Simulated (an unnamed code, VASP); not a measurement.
**Cross-check of Ni (linear Ni chain) between VASP and the unnamed code**

Wanted: the spread between two codes on one cell, functional and k mesh. The structure shown is the end of the unnamed-code relaxation below.

Method: plane waves, with VASP 6.6.1 beside it; LDA, in the unnamed code.

## (1) The starting structure

The cell holds 1 atom: 1 Ni. Cell: a = 7.500 Å, b = 7.500 Å, c = 2.099 Å, α = 90.0°, β = 90.0°, γ = 90.0°. Vacuum lies along a and b. The structure's axis is c.

## (2) the unnamed code: relaxation, LDA

The unnamed code runs on its default PAW (the set named soft_2) files.

This run makes the geometry at which the two programs are then compared.

input.yaml reads:

```yaml
crystal:
  lattice:
    - [7.5, 0.0, 0.0]
    - [0.0, 7.5, 0.0]
    - [0.0, 0.0, 2.3064]
  atoms:
    - { symbol: Ni, position: [0.5, 0.5, 0.0], spin: 1.0 }
magnetization:
  spin_polarized: true
kpoints:
  mp_grid: { grid: [1, 1, 35] }
scf:
  occupations: { method: fermi_dirac, width: 0.05 }
hamiltonian:
  xc: lda
relax:
  cell: { fix: [a, b, alpha, beta, gamma] }
  max_steps: 60
```

Started as:

```console
$ dft run input.yaml --threads 4 --pin off --max-ram 8192MiB --backend cpu --events-out ev --progress --plain --runs-dir out
```

Numbers of over 12 decimals in the logs are rounded to 6 here.

The log of the run:

```text
Engine: dft, x86_64-unknown-linux-gnu
Pseudopotentials: kind: paw
Pseudopotential: Ni, paw, valence charge 18, recommended cutoff 420 eV (normal), Ni.paw
Functional definition: SPW92
  exchange = slater_x
  correlation = pw_c
Crystal: 1 atoms, lattice volume = 129.735 Å³
Basis set: ecut = 420 eV, 2527 PW (Γ)
Bands: 14, of which v1, the nominal top of the filled ones, is band 9 counted from 1 (8 counted from 0)
Symmetry: 16 space group operations
Space group: P4/mmm (ITA 123), of the structure as read, at distance tolerance 5.1e-5 Å
Magnetic group: BNS 123.339 (UNI 999), of the structure as read, at distance tolerance 5.1e-5 Å
k-points: 18 of 35
Non-local potential: Ni, projectors of the file, l = 0: 3, l = 1: 2, l = 2: 3, l = 3: 1
PAW form: soft (Blöchl's): semilocal exchange-correlation on the pseudo side does not see the compensation charge
PAW frozen core: Ni, regenerated for the run's functional, and the local potential with it (the file was generated under x = pbe(κ = 0.804, μ = 0.219515), c = pbe(β = 0.066725))
PAW one-centre angular grid: Ni, 590 points (default); XC on 64 Gauss nodes
Initial density: superposition of atomic densities (neutral atoms: chi_scale 0, normalization atom)
Starting moments: Σ|m| = 1 μB on 1 of 1 site
Initial wavefunctions: pseudopotential atomic-orbital guess
Functional: x = slater, c = lda
SCF iter   1: F=—  HF=-5768.534407 eV  |F-HF|=—  |Δ(HF+E_count)|=         —  Δρ=3.02e-2 (↑3.02e-2 ↓9.35e-3)  dr2=1.48e0  dr2_m=2.00e-1  M=1.255 μB ∫|m|=1.259 μB  β_m=0.30  ethr=3.10e-3  ⟨swp⟩=5.4  Hψ=2978  notcnv=0
Mixer restart at iter 1: flushing history
preconditioner: auto → LDOS  [metal: Δε(μ)=0.012 eV  Ē_g=6.692 eV  σ=0.050 eV  W_gap=0.06  n_scr=20 (ndim 8)  ℏωp=10.3 eV  f_vac=0.709  D(μ)=5.75/eV (n_scr^D=38)]
spin=Collinear: LDOS preconditioning applied to the charge; magnetization (m = ρ↑ − ρ↓) channel mixes plain (no charge-response kernel on spin).
SCF iter   2: F=—  HF=-5769.029078 eV  |F-HF|=—  |Δ(HF+E_count)|=   4.95e-1  Δρ=1.74e-2 (↑1.74e-2 ↓7.46e-3)  dr2=4.13e-1  dr2_m=1.31e-1  M=1.292 μB ∫|m|=1.298 μB  β_m=0.51  ethr=3.10e-3  ⟨swp⟩=2.3  Hψ=1122  notcnv=0  defer=8
SCF iter   3: F=—  HF=-5769.648328 eV  |F-HF|=—  |Δ(HF+E_count)|=   6.19e-1  Δρ=4.45e-3 (↑4.27e-3 ↓4.45e-3)  dr2=7.73e-2  dr2_m=2.62e-3  M=1.214 μB ∫|m|=1.238 μB  β_m=0.56  ethr=2.30e-3  ⟨swp⟩=2.9  Hψ=945  notcnv=0  defer=8
SCF iter   4: F=—  HF=-5769.766424 eV  |F-HF|=—  |Δ(HF+E_count)|=         —  Δρ=2.95e-3 (↑1.53e-3 ↓2.95e-3)  dr2=2.95e-3  dr2_m=5.43e-3  M=1.198 μB ∫|m|=1.220 μB  β_m=0.56  ethr=4.30e-4  ⟨swp⟩=2.5  Hψ=1052  notcnv=0  defer=8
Mixer restart at iter 4: flushing history
SCF iter   5: F=—  HF=-5769.778200 eV  |F-HF|=—  |Δ(HF+E_count)|=   1.18e-2  Δρ=1.66e-3 (↑1.22e-3 ↓1.66e-3)  dr2=5.05e-4  dr2_m=2.18e-3  M=1.193 μB ∫|m|=1.214 μB  β_m=0.78  ethr=1.64e-5  ⟨swp⟩=2.0  Hψ=881  notcnv=0  defer=8
SCF iter   6: F=—  HF=-5769.783987 eV  |F-HF|=—  |Δ(HF+E_count)|=   5.79e-3  Δρ=1.50e-3 (↑3.34e-4 ↓1.50e-3)  dr2=2.02e-3  dr2_m=5.57e-4  M=1.174 μB ∫|m|=1.192 μB  β_m=0.74  ethr=2.81e-6  ⟨swp⟩=2.0  Hψ=988  notcnv=0  defer=8
SCF iter   7: F=—  HF=-5769.783559 eV  |F-HF|=—  |Δ(HF+E_count)|=   4.28e-4  Δρ=1.14e-4 (↑9.04e-5 ↓1.14e-4)  dr2=2.21e-5  dr2_m=2.02e-6  M=1.175 μB ∫|m|=1.194 μB  β_m=0.86  ethr=2.81e-6  ⟨swp⟩=2.0  Hψ=842  notcnv=0  defer=9
SCF iter   8: F=—  HF=-5769.783633 eV  |F-HF|=—  |Δ(HF+E_count)|=   7.43e-5  Δρ=4.06e-5 (↑4.06e-5 ↓3.57e-5)  dr2=5.48e-7  dr2_m=1.42e-6  M=1.177 μB ∫|m|=1.195 μB  β_m=0.80  ethr=1.23e-7  ⟨swp⟩=2.1  Hψ=700  notcnv=0  defer=9
SCF iter   9: F=—  HF=-5769.783634 eV  |F-HF|=—  |Δ(HF+E_count)|=   1.42e-6  Δρ=2.01e-5 (↑7.31e-6 ↓2.01e-5)  dr2=1.96e-7  dr2_m=1.77e-7  M=1.177 μB ∫|m|=1.196 μB  β_m=0.90  ethr=3.04e-9  ⟨swp⟩=2.4  Hψ=795  notcnv=0  defer=9
SCF iter  10: F=—  HF=-5769.783635 eV  |F-HF|=—  |Δ(HF+E_count)|=   4.79e-8  Δρ=3.63e-6 (↑1.63e-6 ↓3.63e-6)  dr2=1.91e-9  dr2_m=7.24e-9  M=1.178 μB ∫|m|=1.196 μB  β_m=0.90  ethr=1.09e-9  ⟨swp⟩=2.3  Hψ=694  notcnv=0  defer=9
SCF iter  11: F=-5769.783635 eV  HF=-5769.783635 eV  |F-HF|=6.50e-10  |Δ(HF+E_count)|=   2.95e-9  Δρ=1.38e-6 (↑2.06e-7 ↓1.38e-6)  dr2=8.74e-10  dr2_m=5.78e-10  M=1.178 μB ∫|m|=1.196 μB  ethr=1.06e-11  ⟨swp⟩=1.3  Hψ=1486  notcnv=0
SCF 1 converged in 11 iterations: F = -5769.783635 eV  dr2 = 8.74e-10
  greatest PAW one-centre occupation: 1.003 electrons in one spin orbital (limit 2), on the Ni atom at site 0 (counted from 0), in its partial waves of l = 1
relax step   1: F+E_penalty+E_count = -5769.78363452 eV  Δ(F+E_penalty+E_count) = +0.000e0 eV  max|allowed force component| = 0.000e0 eV/Å  Δτ_max = 0.0000 Å  P = -1.318 GPa  Ω = 129.735 Å³  fix = [a, b, alpha, beta, gamma]  reactions: a -0.113, b -0.113 GPa  (11 SCF iters, dr2 threshold 1.00e-7 eV, accepted)
[...]
relax step   5: F+E_penalty+E_count = -5769.94309782 eV  Δ(F+E_penalty+E_count) = +6.780e-4 eV  max|allowed force component| = 0.000e0 eV/Å  Δτ_max = 0.0000 Å  P = -0.055 GPa  Ω = 117.968 Å³  fix = [a, b, alpha, beta, gamma]  reactions: a -0.107, b -0.107 GPa  stress off target by 5.08e-2 GPa on what of the cell is left free  SCF on the basis re-selected at this cell (its energy is not comparable with the rows above)  (9 SCF iters)
[...]
relax step   6: F+E_penalty+E_count = -5769.94310628 eV  Δ(F+E_penalty+E_count) = -8.468e-6 eV  max|allowed force component| = 0.000e0 eV/Å  Δτ_max = 0.0000 Å  P = -0.071 GPa  Ω = 118.062 Å³  energy of the carried Pulay correction = -6.992e-6 eV  fix = [a, b, alpha, beta, gamma]  reactions: a -0.107, b -0.107 GPa  (8 SCF iters, dr2 threshold 6.46e-9 eV, accepted)
[...]
relax step   7: F+E_penalty+E_count = -5769.94311461 eV  Δ(F+E_penalty+E_count) = -8.324e-6 eV  max|allowed force component| = 0.000e0 eV/Å  Δτ_max = 0.0000 Å  P = -0.071 GPa  Ω = 118.062 Å³  fix = [a, b, alpha, beta, gamma]  reactions: a -0.107, b -0.107 GPa  stress off target by 2.16e-3 GPa on what of the cell is left free  SCF on the basis re-selected at this cell (its energy is not comparable with the rows above)  (8 SCF iters)
basis re-selected at this cell: Δ(F+E_penalty+E_count) = -8.324e-6 eV, ΔP = -0.000 GPa vs the last step (what re-selecting the basis moved, of the pressure what is left beyond the Pulay correction that the steps carried, after the strain that the cell walked since its last selection, with what the two solves' SCF thresholds leave and, on support functions, any second-order correction that the steps lacked; it is no measure of the basis error at this ecutwfc). This SCF's stress stands 2.16e-3 GPa from its target on what of the cell is left free (relax.cell.stress_tol is 5.00e-2 GPa) and its largest allowed force component is 0.00e0 eV/Å (relax.f_tol is 1.00e-2 eV/Å): [rest of the remark cut]
SCF converged after 8 iterations
Magnetization: 1.1017 μB (9.5509 up, 8.4491 down)
Absolute magnetization: 1.1376 μB (∫|ρ↑−ρ↓|, with the PAW one-centre terms)
Spin contamination: 0.0059 ħ² per cell (⟨S²⟩ above its minimum at these occupations)
Per-site moments (μB) at R_I (Å): [(1.059724, 0.865785)]
Free energy (F): -5769.943115 eV
Harris-Foulkes:  -5769.943115 eV  (|F-HF|=0.00e0)
Internal energy: -5769.914775 eV  (E = F + TS)
E sigma→0 (E₀):  -5769.928945 eV
Entropy (-TS):   -0.028339 eV (-28.339 meV/atom)
Fermi energy:    -3.149677 eV
--- Per-component energies (eV) ---
  E_band       = -651.456579
  E_kinetic    = 281.744224
  E_local      = -8479.973010  (includes V_loc(G=0)·N_el)
  E_nonlocal   = 647.606840
  E_hartree    = 3770.291411
  E_xc         = -80.156263
  E_vxc        = -103.699718  (∫ρ·V_xc dr)
  E_paw        = -1569.851508  (= ΣΔE_a)
  E_vpaw       = -537.718359  (= ΣTr[D̂ρ^β])
  E_aug_tail   = 0.000481  (compensation charges beyond the density's cutoff)
  E_ewald      = -340.011070
  E_core_change = 0.434120  (= ΣΔE_core)
  E_smearing   = -0.028339  (= −TS)
  E_closure    = -0.000000  (closes the sum)
  Σ components = -5769.943115   (vs F -5769.943115, Δ=0.00e0)
--- Forces (eV/Å), atoms counted from 1 ---
  atom   1  Ni     0.00000000     0.00000000     0.00000000
  max |Σ_I F_I| component: 2.02e-28 eV/Å
--- Stress (GPa, compression-positive) ---
       -0.107487       0.000000       0.000000
        0.000000      -0.107487       0.000000
        0.000000       0.000000       0.002157
  P = ⅓ Tr σ = -0.0709 GPa (-0.709 kbar)
--- Relaxed structure (5 steps of the walk, 5 accepted, 2 SCFs on fresh bases) ---
  F+E_penalty+E_count = -5769.94311461 eV   max|allowed force component| = 0.000e0 eV/Å   (the final SCF, on the basis selected at the relaxed cell)
  cell:  # Å, volume = 118.0616 Å³
    - [7.5, 0.0, 0.0]
    - [0.0, 7.5, 0.0]
    - [0.0, 0.0, 2.098872]
  atoms:
    - { symbol: Ni, position: [0.5, 0.5, 0.0] }
```

It took 6.9 s on 4 threads of AMD EPYC 7B13 (Zen 3), shared host; peak memory 0.45 GiB.

In the SCF lines HF is the Harris–Foulkes energy and dr2 the Hartree energy of the density residual, in eV; the loop may stop once dr2 is under the threshold and the program's other checks hold. Hψ counts applications of the Hamiltonian.

## (3) VASP: single point, LDA

The same cell, functional (in two slightly different forms), mesh and smearing now go to VASP, with its own data sets.

Lines of VASP's logs that name or quote its potential files are left out.

INCAR reads:

```
SYSTEM = Ni
PREC = Accurate
ENCUT = 600
EDIFF = 1E-06
NELM = 200
ISMEAR = -1
SIGMA = 0.05
LREAL = .FALSE.
ALGO = Normal
GGA = PW92
NBANDS = 12
ISPIN = 2
MAGMOM = 1.06
LASPH = .TRUE.
LMAXMIX = 4
LORBIT = 11
LWAVE = .FALSE.
LCHARG = .FALSE.
ISIF = 2
GGA_COMPAT = .FALSE.
```

POSCAR reads:

```
Ni
1.0
    7.5000000000      0.0000000000      0.0000000000
    0.0000000000      7.5000000000      0.0000000000
    0.0000000000      0.0000000000      2.0988721121
Ni
1
Direct
    0.5000000000      0.5000000000      0.0000000000
```

KPOINTS reads:

```
Automatic mesh
0
Gamma
1 1 35
0 0 0
```

Potentials, in the order of the species: Ni (LDA family, release 64).

Started as:

```console
$ mpirun -np 1 vasp_std
```

The log of the run:

```text
[banner, memory and clock lines left out]
running    1 mpi-ranks, on    1 nodes
 distrk:  each k-point on    1 cores,    1 groups
 distr:  one band on    1 cores,    1 groups

 POSCAR found type information on POSCAR Ni
 POSCAR found :  1 types and       1 ions
|                                                                             |
|               ----> ADVICE to this user running VASP <----                  |
|                                                                             |
|     You enforced a specific xc type in the INCAR file but a different       |
|     [... a line on the potential file left out ...]
|     I HOPE YOU KNOW WHAT YOU ARE DOING!                                     |
|                                                                             |

 LDA part: xc-table for (Slater(with rela. corr.)+PW92), standard interpolation
 POSCAR, INCAR and KPOINTS ok, starting setup
 FFT: planning ... GRIDC
 FFT: planning ... GRID_SOFT
 FFT: planning ... GRID
 WAVECAR not read
 entering main loop
       N       E                     dE             d eps       ncg     rms          rms(c)
DAV:   1     0.434812805655E+02    0.43481E+02   -0.37151E+03   864   0.664E+02
DAV:   2    -0.217205788302E+01   -0.45653E+02   -0.40934E+02   932   0.138E+02
DAV:   3    -0.344324951360E+01   -0.12712E+01   -0.12614E+01  1012   0.264E+01
DAV:   4    -0.345643306282E+01   -0.13184E-01   -0.13181E-01  1140   0.362E+00
DAV:   5    -0.345671743562E+01   -0.28437E-03   -0.28436E-03  1004   0.373E-01    0.597E+00
DAV:   6    -0.360176287286E+01   -0.14505E+00   -0.58602E+00  1024   0.345E+01    0.709E+00
DAV:   7    -0.316342542241E+01    0.43834E+00   -0.18701E+00   948   0.170E+01    0.222E+00
DAV:   8    -0.317476818862E+01   -0.11343E-01   -0.44077E-02   924   0.178E+00    0.129E+00
DAV:   9    -0.316361964386E+01    0.11149E-01   -0.18362E-02   904   0.169E+00    0.604E-01
DAV:  10    -0.316668134829E+01   -0.30617E-02   -0.33016E-03   888   0.489E-01    0.342E-01
DAV:  11    -0.316688312976E+01   -0.20178E-03   -0.65621E-04   956   0.285E-01    0.124E-01
DAV:  12    -0.316694857476E+01   -0.65445E-04   -0.10956E-04   924   0.917E-02    0.676E-02
DAV:  13    -0.316700356111E+01   -0.54986E-04   -0.16830E-04   916   0.115E-01    0.336E-02
DAV:  14    -0.316707649648E+01   -0.72935E-04   -0.21787E-05   892   0.302E-02    0.172E-02
DAV:  15    -0.316712074583E+01   -0.44249E-04   -0.12456E-05   876   0.229E-02    0.122E-02
DAV:  16    -0.316715605600E+01   -0.35310E-04   -0.64252E-06   872   0.188E-02    0.117E-02
DAV:  17    -0.316716911544E+01   -0.13059E-04   -0.21695E-06   876   0.137E-02    0.246E-03
DAV:  18    -0.316717556577E+01   -0.64503E-05   -0.62126E-07   868   0.266E-03    0.241E-03
DAV:  19    -0.316717801573E+01   -0.24500E-05   -0.30152E-07   876   0.237E-03    0.977E-04
DAV:  20    -0.316717824175E+01   -0.22602E-06   -0.95158E-09   664   0.551E-04
   1 F= -.31671782E+01 E0= -.31528368E+01  d E =-.286829E-01  mag=     1.0926
```

From OUTCAR (step 3):

```text
ion  position               nearest neighbor table
   1  0.500  0.500  0.000-

  LATTYP: Found a simple tetragonal cell.
 ALAT       =     7.5000000000
 C/A-ratio  =     0.2798496149

 Subroutine GETGRP returns: Found 16 space group operations
 (whereof 16 operations were pure point group operations)

The static configuration has the point symmetry D_4h.

 Found     18 irreducible k-points:

   k-points           NKPTS =     18   k-points in BZ     NKDIM =     18   number of bands    NBANDS=     12

   dimension x,y,z NGX =    60 NGY =   60 NGZ =   18
   dimension x,y,z NGXF=   120 NGYF=  120 NGZF=   36

   ENCUT  =  600.0 eV  44.10 Ry    6.64 a.u.  14.98 14.98  4.19*2*pi/ulx,y,z

   NELECT =      10.0000    total number of electrons

 k-points in reciprocal lattice and weights: Automatic mesh
   0.00000000  0.00000000  0.00000000       0.029
   0.00000000  0.00000000  0.02857143       0.057
   0.00000000  0.00000000  0.05714286       0.057
   0.00000000  0.00000000  0.08571429       0.057
   0.00000000  0.00000000  0.11428571       0.057
   0.00000000  0.00000000  0.14285714       0.057
   0.00000000  0.00000000  0.17142857       0.057
   0.00000000  0.00000000  0.20000000       0.057
   0.00000000  0.00000000  0.22857143       0.057
[...]
0.00000000  0.00000000  0.45714286       0.057
   0.00000000  0.00000000  0.48571429       0.057

 average (electrostatic) potential at core
       1 -94.6432

 E-fermi :  -3.9443

 spin component 1
 k-point     1 :       0.0000    0.0000    0.0000
  band No.  band energies     occupation
    ...
      2      -5.8317      1.00000
      3      -5.5109      1.00000
      4      -5.5091      1.00000
      5      -4.4160      0.99992
      6      -4.4160      0.99992
      7      -1.3582      0.00000
      8      -1.3582      0.00000
      9       0.8180      0.00000
     10       2.0357      0.00000
     11       3.9697      0.00000
    ...

 k-point     2 :       0.0000    0.0000    0.0286
  band No.  band energies     occupation
    ...
      2      -5.8141      1.00000
      3      -5.5056      1.00000
      4      -5.5039      1.00000
      5      -4.4542      0.99996
      6      -4.4542      0.99996
      7      -1.3093      0.00000
      8      -1.3093      0.00000
      9       0.8448      0.00000
     10       2.0626      0.00000
     11       3.9995      0.00000
    ...

 k-point     3 :       0.0000    0.0000    0.0571
  band No.  band energies     occupation
    ...
      2      -5.7612      1.00000
      3      -5.4899      1.00000
      4      -5.4883      1.00000
      5      -4.5626      1.00000
      6      -4.5626      1.00000
      7      -1.1684      0.00000
      8      -1.1684      0.00000
      9       0.9251      0.00000
     10       2.1433      0.00000
     11       4.0328      0.00000
    ...

 k-point     4 :       0.0000    0.0000    0.0857
  band No.  band energies     occupation
    ...
      2      -5.6729      1.00000
      3      -5.4643      1.00000
      4      -5.4628      1.00000
      5      -4.7258      1.00000
      6      -4.7258      1.00000
      7      -0.9484      0.00000
      8      -0.9484      0.00000
      9       1.0589      0.00000
     10       2.2780      0.00000
     11       4.1629      0.00000
    ...

 k-point     5 :       0.0000    0.0000    0.1143
  band No.  band energies     occupation
    ...
      2      -5.5486      1.00000
      3      -5.4295      1.00000
      4      -5.4282      1.00000
      5      -4.9269      1.00000
      6      -4.9269      1.00000
      7      -0.6625      0.00000
      8      -0.6625      0.00000
      9       1.2464      0.00000
     10       2.4667      0.00000
     11       4.3452      0.00000
    ...

 k-point     6 :       0.0000    0.0000    0.1429
  band No.  band energies     occupation
    ...
      2      -5.3872      1.00000
      3      -5.3868      1.00000
      4      -5.3857      1.00000
      5      -5.1512      1.00000
      6      -5.1512      1.00000
      7      -0.3211      0.00000
      8      -0.3211      0.00000
      9       1.4876      0.00000
     10       2.7096      0.00000
     11       4.5801      0.00000
    ...

  Total       -0.0879786     -0.0879786     -0.0019822      0.0000000      0.0000000     -0.0000000
  in kB       -1.1939304     -1.1939304     -0.0269002      0.0000000      0.0000000     -0.0000000
  external PRESSURE =      -0.8049204 kB  Pullay stress =       0.0000000 kB

  energy-cutoff  :      600.00
  volume of cell :      118.06
      direct lattice vectors                 reciprocal lattice vectors
     7.500000000  0.000000000  0.000000000     0.133333333  0.000000000  0.000000000
     0.000000000  7.500000000  0.000000000     0.000000000  0.133333333  0.000000000
     0.000000000  0.000000000  2.098872112     0.000000000  0.000000000  0.476446371

 POSITION                                       TOTAL-FORCE (eV/Angst)
 -----------------------------------------------------------------------------------
      3.75000      3.75000      0.00000         0.000000      0.000000      0.000000
 -----------------------------------------------------------------------------------
    total drift:                                0.000000      0.000000     -0.000000

  FREE ENERGIE OF THE ION-ELECTRON SYSTEM (eV)
  ---------------------------------------------------
  free  energy   TOTEN  =        -3.1671782418 eV

  energy  without entropy=       -3.1384953308  energy(sigma->0) =       -3.15283679

 total charge
# of ion       s       p       d       tot
------------------------------------------
    1        0.561   0.170   8.367   9.098

 magnetization (x)
# of ion       s       p       d       tot
------------------------------------------
    1        0.026  -0.002   1.050   1.074

[... 6 further parts left out ...]
```

The cell holds one magnetic atom, so no antiferromagnetic order fits into it.

## (4) Differences

Known differences besides the potentials themselves: VASP starts from the moments at which the unnamed code ended; the data sets hold 18 valence electrons in the unnamed code (on its default PAW (the set named soft_2) files) and 10 in VASP; the cutoff is 420 eV in the unnamed code and 600 eV in VASP; VASP's log shows a relativistic correction to its local exchange, the unnamed code's none; the unnamed code's pressure holds a Pulay correction, VASP's none; site moments are counted in spheres of each program's own size. Total energies have different zeros and are not compared.

Both answers:

```
          quantity  unnamed  VASP  difference
    pressure (GPa)   -0.07  -0.08       +0.01
 total moment (μB)    1.10   1.09       +0.01
moment on Ni1 (μB)    1.06   1.07       -0.01
```

## (5) Summary of results

| Item | Value |
| --- | --- |
| difference in total moment (single point, LDA) | 0.0091 μB |

**Reading.** The difference in total moment is 0.0091 μB (single point, LDA). The data sets hold unlike numbers of valence electrons (18 in the unnamed code and 10 in VASP), so part of the differences may come from the potentials. How closely two codes agree says nothing of how well the functional describes the real material.

[Lines on the potential files, build, host, timing and source positions are cut from VASP's logs without a mark.]

[Logs are printed without paths, hosts, clocks, repeated set-up lines and the standing remarks that a program may print on its own settings, such as how far it seeks lower states.]

[Hosts, paths, dates, database ids (printed as entryN), source tags and the programs' standing remarks are cut or masked in the printed files.]

[VASP runs that did not converge can be left out without a line of their own.]
